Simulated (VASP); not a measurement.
Method: HSE06 screened hybrid, VASP's PBE PAW potentials (set 64) (plane waves; VASP).

A VASP calculation is set up with these files.

**POSCAR**
```
LiI
1.0
  0.0000000000   2.9996930000   2.9996930000
  2.9996930000   0.0000000000   2.9996930000
  2.9996930000   2.9996930000   0.0000000000
Li I
1 1
Cartesian
  0.0000000000   0.0000000000   0.0000000000
  2.9996930000   2.9996930000   2.9996930000
```

**INCAR**
```
SYSTEM = LiI
PREC = Accurate
ENCUT = 400
EDIFF = 1E-6
NELM = 100
ALGO = Normal
LREAL = .FALSE.
LASPH = .TRUE.
ISMEAR = 0
SIGMA = 0.01
GGA = PE
HFSCREEN = 0.2
AEXX = 0.25
LHFCALC = .TRUE.
PRECFOCK = Fast
ISYM = 3
LMAXMIX = 4
LWAVE = .FALSE.
LCHARG = .FALSE.
ISIF = 2
```

**KPOINTS**
```
Automatic mesh
0
Gamma
5 5 5
0.5 0.5 0.5
```

POTCAR, in this order: Li_sv I (PBE.64 set). Program: vasp_std.

Task: What will the output report for the number of irreducible k-points (NKPTS), largest plane-wave count, number of space-group operations, FFT grid (NGX, NGY, NGZ)?

Result: 
```yaml
number of irreducible k-points (NKPTS): 19
largest_plane_wave_count: 993
number_of_space_group_operations: 48
FFT grid (NGX, NGY, NGZ): 28 × 28 × 28
```

The structure comes from a computed database's LiI entry; how it stands against other phases isn't given here. The cell was not relaxed at this level.
